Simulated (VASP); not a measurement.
All values below come from optB86b-vdW, VASP's PBE PAW potentials (set 64) (plane waves; VASP 6.6.1).

A VASP calculation is set up with these files.

**KPOINTS**
```
Automatic mesh
0
Gamma
6 6 3
0 0 0
```

File POSCAR:
```
CdS
1.0
  2.0700000000  -3.5853450000   0.0000000000
  2.0700000000   3.5853450000   0.0000000000
  0.0000000000   0.0000000000   6.7200000000
Cd S
2 2
Cart
  2.0700000000  -1.1951173902   3.3600000000
  2.0700000000   1.1951173902   0.0000000000
  2.0700000000  -1.1951173902   5.8934400000
  2.0700000000   1.1951173902   2.5334400000
```

### INCAR
```
! general
SYSTEM   = CdS
PREC     = Accurate
ENCUT    = 520
LREAL    = F   ! projection in real space or not
LASPH    = T   ! aspherical one-centre terms

! electronic loop
EDIFF    = 1E-6   ! SCF stop (eV)
NELM     = 100
ALGO     = Normal
LMAXMIX  = 4   ! l cut-off of mixed one-centre charges

! smearing
ISMEAR   = 0
SIGMA    = 0.05   ! width (eV)

! functional
GGA      = MK
LUSE_VDW = T
AGGAC    = 0.0
PARAM1   = 0.1234
PARAM2   = 1.0

! ions
IBRION   = 2   ! conjugate gradients
NSW      = 60   ! most ionic steps
ISIF     = 3   ! ions, shape and volume
EDIFFG   = -0.02   ! ionic stop

! output
LWAVE    = F
LCHARG   = F
```

POTCAR, in this order: Cd S (PBE.64 set). Program: vasp_std.

Output of the run:

OUTCAR:
```
 ion  position               nearest neighbor table
   1  0.667  0.333  0.500-   4 2.53   4 2.53   4 2.53   3 2.53
   2  0.333  0.667  0.000-   3 2.53   3 2.53   3 2.53   4 2.53
   3  0.667  0.333  0.877-   2 2.53   2 2.53   2 2.53   1 2.53
   4  0.333  0.667  0.377-   1 2.53   1 2.53   1 2.53   2 2.53
  LATTYP: Found a hexagonal cell.
 ALAT       =     4.1399998513
 C/A-ratio  =     1.6231884641
 Subroutine PRICEL returns:
 Original cell was already a primitive cell.
 Subroutine GETGRP returns: Found 12 space group operations
The static configuration has the point symmetry C_3v.
 The point group associated with its full space group is C_6v.
The dynamic configuration has the point symmetry C_3v.
 Subroutine INISYM returns: Found 12 space group operations
 Subroutine IBZKPT returns following result:
 Found     14 irreducible k-points:

 Following reciprocal coordinates:
            Coordinates               Weight
  0.000000  0.000000  0.000000      1.000000
  0.166667  0.000000  0.000000      6.000000
  0.333333 -0.000000  0.000000      6.000000
  0.500000 -0.000000  0.000000      3.000000
  0.166667  0.166667  0.000000      6.000000
  0.333333  0.166667  0.000000     12.000000
  0.333333  0.333333  0.000000      2.000000
  0.000000  0.000000  0.333333      2.000000
  0.166667  0.000000  0.333333     12.000000
  0.333333 -0.000000  0.333333     12.000000
  0.500000 -0.000000  0.333333      6.000000
  0.166667  0.166667  0.333333     12.000000
  0.333333  0.166667  0.333333     24.000000
  0.333333  0.333333  0.333333      4.000000
   k-points           NKPTS =     14   k-points in BZ     NKDIM =     14   number of bands    NBANDS=     22
   number of dos      NEDOS =    301   number of ions     NIONS =      4
   total plane-waves  NPLWV =  51200
   dimension x,y,z NGX =    32 NGY =   32 NGZ =   50
   dimension x,y,z NGXF=    64 NGYF=   64 NGZF=  100
   ions per type =               2   2
   PREC   = accura    normal or accurate (medium, high low for compatibility)
   ISTART =      0    job   : 0-new  1-cont  2-samecut
   ICHARG =      2    charge: 1-file 2-atom 10-const
   ISPIN  =      1    spin polarized calculation?
   LNONCOLLINEAR =      F non collinear calculations
   LSORBIT =      F    spin-orbit coupling
   INIWAV =      1    electr: 0-lowe 1-rand  2-diag
   ENCUT  =  520.0 eV  38.22 Ry    6.18 a.u.   7.70  7.70 12.49*2*pi/ulx,y,z
   NELM   =    100;   NELMIN=  2; NELMDL= -5     # of ELM steps
   EDIFF  = 0.1E-05   stopping-criterion for ELM
   LREAL  =      F    real-space projection
   NLSPLINE    = F    spline interpolate recip. space projectors
   LMAXMIX     =    4 max onsite mixed and CHGCAR
   VOSKOWN=      0    Vosko Wilk Nusair interpolation
   EDIFFG = -.2E-01   stopping-criterion for IOM
   NSW    =     60    number of steps for IOM
   NBLOCK =      1;   KBLOCK =     60    inner block; outer block
   IBRION =      2    ionic relax: 0-MD 1-quasi-New 2-CG
   NFREE  =      1    steps in history (QN), initial steepest desc. (CG)
   ISIF   =      3    stress and relaxation
   ISYM   =      2    0-nonsym 1-usesym 2-fastsym
   TEIN   =    0.0    initial temperature
   TEBEG  =    0.0;   TEEND  =   0.0 temperature during run
   SMASS  =  -3.00    Nose mass-parameter (am)
   PSTRESS=    0.0 pullay stress
   NELECT =      36.0000    total number of electrons
   EFERMI =   0.00;   METHOD = LEGACY
   ISMEAR =     0;   SIGMA  =   0.05  broadening in eV -4-tet -1-fermi 0-gaus
   IALGO  =     38    algorithm
   LDIAG  =      T    sub-space diagonalisation (order eigenvalues)
   IMIX   =      4    mixing-type and parameters
     AMIX     =   0.40;   BMIX     =  1.00
     AMIX_MAG =   1.60;   BMIX_MAG =  1.00
     AMIN     =   0.10
   GGA     = MK    functional components
...
```

**OSZICAR**
```
       N       E                     dE             d eps       ncg     rms          rms(c)
DAV:   1     0.264513970679E+03    0.26451E+03   -0.17717E+04   616   0.150E+03
DAV:   2     0.108709245180E+02   -0.25364E+03   -0.24862E+03   682   0.365E+02
DAV:   3    -0.384098584881E+01   -0.14712E+02   -0.14620E+02   736   0.867E+01
DAV:   4    -0.401686516069E+01   -0.17588E+00   -0.17577E+00   706   0.938E+00
DAV:   5    -0.401970400537E+01   -0.28388E-02   -0.28387E-02   748   0.119E+00    0.115E+01
DAV:   6    -0.298367419211E+01    0.10360E+01   -0.25712E+00   808   0.170E+01    0.899E+00
DAV:   7    -0.297355263409E+01    0.10122E-01   -0.83767E-01   724   0.537E+00    0.408E+00
DAV:   8    -0.296857907345E+01    0.49736E-02   -0.12638E-01   726   0.383E+00    0.573E-01
DAV:   9    -0.296647904850E+01    0.21000E-02   -0.22478E-02   786   0.197E+00    0.177E-01
DAV:  10    -0.296655256757E+01   -0.73519E-04   -0.14123E-03   714   0.399E-01    0.100E-01
DAV:  11    -0.296662177713E+01   -0.69210E-04   -0.23081E-04   730   0.122E-01    0.108E-01
DAV:  12    -0.296663177061E+01   -0.99935E-05   -0.15170E-04   682   0.782E-02    0.152E-02
DAV:  13    -0.296663446282E+01   -0.26922E-05   -0.14186E-05   730   0.287E-02    0.745E-03
DAV:  14    -0.296663449329E+01   -0.30467E-07   -0.12034E-06   524   0.125E-02
   1 F= -.29666345E+01 E0= -.29666345E+01  d E =-.296663E+01
       N       E                     dE             d eps       ncg     rms          rms(c)
DAV:   1    -0.327876218007E+01   -0.31213E+00   -0.68328E+00   646   0.295E+01    0.448E+00
DAV:   2    -0.300883458890E+01    0.26993E+00   -0.71413E-01   640   0.111E+01    0.158E+00
DAV:   3    -0.298009580083E+01    0.28739E-01   -0.81176E-02   682   0.266E+00    0.138E+00
DAV:   4    -0.297571217816E+01    0.43836E-02   -0.48002E-03   634   0.514E-01    0.348E-01
DAV:   5    -0.297486575365E+01    0.84642E-03   -0.27014E-03   760   0.603E-01    0.730E-02
DAV:   6    -0.297488366982E+01   -0.17916E-04   -0.24802E-04   646   0.149E-01    0.400E-02
DAV:   7    -0.297488563568E+01   -0.19659E-05   -0.35587E-06   692   0.157E-02    0.184E-02
DAV:   8    -0.297488575165E+01   -0.11597E-06   -0.22285E-06   576   0.104E-02
   2 F= -.29748858E+01 E0= -.29748858E+01  d E =-.825126E-02
       N       E                     dE             d eps       ncg     rms          rms(c)
DAV:   1    -0.299729996124E+01   -0.22414E-01   -0.46775E-01   646   0.757E+00    0.110E+00
DAV:   2    -0.297815012241E+01    0.19150E-01   -0.52864E-02   640   0.300E+00    0.378E-01
DAV:   3    -0.297626408828E+01    0.18860E-02   -0.62809E-03   682   0.711E-01    0.326E-01
DAV:   4    -0.297608632658E+01    0.17776E-03   -0.30878E-04   640   0.167E-01    0.818E-02
DAV:   5    -0.297603208347E+01    0.54243E-04   -0.23143E-04   754   0.177E-01    0.279E-02
DAV:   6    -0.297603605517E+01   -0.39717E-05   -0.22598E-05   652   0.466E-02    0.924E-03
DAV:   7    -0.297603592281E+01    0.13235E-06   -0.16374E-07   356   0.327E-03
   3 F= -.29760359E+01 E0= -.29760359E+01  d E =-.940143E-02
```

File OUTCAR:
```
------------------------ aborting loop because EDIFF is reached ----------------------------------------
  FORCE on cell =-STRESS in cart. coord.  units (eV):
  Direction    XX          YY          ZZ          XY          YZ          ZX
  --------------------------------------------------------------------------------------
  Total       -0.0268730     -0.0268730      0.0302920      0.0000000     -0.0000000     -0.0000000
  in kB       -0.4221000     -0.4221000      0.4758025      0.0000000     -0.0000000     -0.0000000
  external PRESSURE =      -0.1227992 kB  Pullay stress =       0.0000000 kB
  volume of cell :      102.00
      direct lattice vectors                 reciprocal lattice vectors
     2.084733608 -3.610864353  0.000000000     0.239838797 -0.138471001  0.000000000
     2.084733608  3.610864353  0.000000000     0.239838797  0.138471001  0.000000000
    -0.000000000  0.000000000  6.775163152    -0.000000000  0.000000000  0.147597922
  FREE ENERGIE OF THE ION-ELECTRON SYSTEM (eV)
  ---------------------------------------------------
  free  energy   TOTEN  =        -2.9760359228 eV

  energy  without entropy=       -2.9760359228  energy(sigma->0) =       -2.97603592

 reached required accuracy - stopping structural energy minimisation
```
(Selected blocks of OUTCAR.)

File CONTCAR:
```
CdS
   1.00000000000000
     2.0847336075417169   -3.6108643531754065    0.0000000000000000
     2.0847336075417169    3.6108643531754065    0.0000000000000000
    -0.0000000000000000    0.0000000000000000    6.7751631517182247
  Cd              S
     2     2
Direct
     0.6666669999999968    0.3333330000000032    0.5000129280863234
     0.3333330000000032    0.6666669999999968    0.0000129280863233
     0.6666669999999968    0.3333330000000032    0.8769870719136791
     0.3333330000000032    0.6666669999999968    0.3769870719136791
```

Energy and stress use the plane-wave basis of the starting cell.

The compound is CdS in the wurtzite structure. This run relaxes it. Symmetry was kept, so distortions that lower it aren't found. The start is the result of an earlier pass.
